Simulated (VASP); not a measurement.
The input files of a VASP run:

File KPOINTS:
```
Automatic mesh
0
Gamma
5 5 4
0 0 0
```

**INCAR**
```
SYSTEM = Te
PREC = Accurate
ENCUT = 400
EDIFF = 1E-6
NELM = 100
ALGO = Normal
LREAL = .FALSE.
LASPH = .TRUE.
ISMEAR = 0
SIGMA = 0.05
GGA = PE
LMAXMIX = 4
LWAVE = .FALSE.
LCHARG = .FALSE.
ISIF = 2
NBANDS = 7
```

### POSCAR
```
Te
1
    2.2300000000    -3.8624730000     0.0000000000
    2.2300000000     3.8624730000     0.0000000000
    0.0000000000     0.0000000000     5.9300000000
Te
3
Direct
  0.0000000000   0.2630000000   0.6666670000
  0.7370000000   0.7370000000   0.0000000000
  0.2630000000   0.0000000000   0.3333330000
```

POTCAR, in this order: Te (PBE.64 set). Program: vasp_std.

The run wrote:

standard output:
```
 POSCAR found type information on POSCAR Te
 POSCAR found :  1 types and       3 ions
 Reading from existing POTCAR
 Reading from existing POTCAR
 LDA part: xc-table for (Slater+PW92), standard interpolation

 -----------------------------------------------------------------------------
|                                                                             |
|     EEEEEEE  RRRRRR   RRRRRR   OOOOOOO  RRRRRR      ###     ###     ###     |
|     E        R     R  R     R  O     O  R     R     ###     ###     ###     |
|     E        R     R  R     R  O     O  R     R     ###     ###     ###     |
|     EEEEE    RRRRRR   RRRRRR   O     O  RRRRRR       #       #       #      |
|     E        R   R    R   R    O     O  R   R                               |
|     E        R    R   R    R   O     O  R    R      ###     ###     ###     |
|     EEEEEEE  R     R  R     R  OOOOOOO  R     R     ###     ###     ###     |
|                                                                             |
|     The number of bands is not sufficient to hold all electrons. I am       |
|     sorry, but this calculation does not make sense. If you want to         |
|     calculate only selected states, you need to set either EFERMI or        |
|     EREF. EREF specifies around which energy states are supposed to be      |
|     calculated.                                                             |
|     I found NBANDS = 7, NELECT = 18.                                        |
|                                                                             |
|       ---->  I REFUSE TO CONTINUE WITH THIS SICK JOB ... BYE!!! <----       |
|                                                                             |
 -----------------------------------------------------------------------------
```

**Question.** From input and log, find the fault in this run and mend it.

**Answer.** The cause: NBANDS is too small to hold all electrons. VASP stops with an error: The number of bands is not sufficient to hold all electrons. I am sorry, but this calculation does not make sense. If you want to calculate only selected states, you need to set either EFERMI or EREF. EREF specifies around which energy states are supposed to be calculated. I found NBANDS = 7, NELECT = 18. ----> I REFUSE TO CONTINUE WITH THIS SICK JOB ... BYE!!! <---- To mend it, remove NBANDS.

The mended run (PBE GGA, plane waves, VASP's PBE PAW potentials (set 64)) converges, and its OSZICAR ends with
```
   1 F= -.93979939E+01 E0= -.93979939E+01  d E =-.361702E-14
```

The compound is Te in the trig structure. The cell was not relaxed at this level.
